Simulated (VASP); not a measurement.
Consider the following.

```xyz
4
Lattice="1.9086 -3.3058 0.0000 1.9086 3.3058 0.0000 0.0000 0.0000 5.2296" Properties=species:S:1:pos:R:3 pbc="T T T"
Mn     0.0000     0.0000     2.6148
Mn     0.0000     0.0000     0.0000
Sb     1.9086     1.1019     1.3074
Sb     1.9086    -1.1019     3.9222
```
Starting moments (μB, in the order of the record's atoms Mn Mn Sb Sb): 3.2 3.2 -0.1 -0.1.

Level of theory: PBE GGA, VASP's PBE PAW potentials (set 64) (plane waves; VASP 6.6.1). Run with 500 eV cut-off, 9×9×6 Γ-centred mesh, first-order Methfessel-Paxton smearing of 0.10 eV, potentials Mn_pv Sb.

Unless said otherwise, spin-orbit coupling is left out, though it shifts the bands of the heavy elements here.

Problem. Estimate the cell moment, energy per atom (σ→0), pressure, band gap (on the k-mesh) with the smallest direct gap where there is one.

Solution. 
```json
{
 "band gap (on the k-mesh)": "none (metal, semimetal or under 0.01 eV)",
 "cell_moment": "4.51 μB",
 "energy per atom (σ→0)": "-6.407 eV/atom",
 "pressure": "19.84 GPa"
}
```

Problem. Give the moment on each site (PAW-sphere projection).

Solution. 
```tsv
site	moment (μB)
Mn1	2.29
Mn2	2.29
Sb3	-0.09
Sb4	-0.09
```

The compound is MnSb in the NiAs type structure. It was relaxed first under an external pressure of 20 GPa.
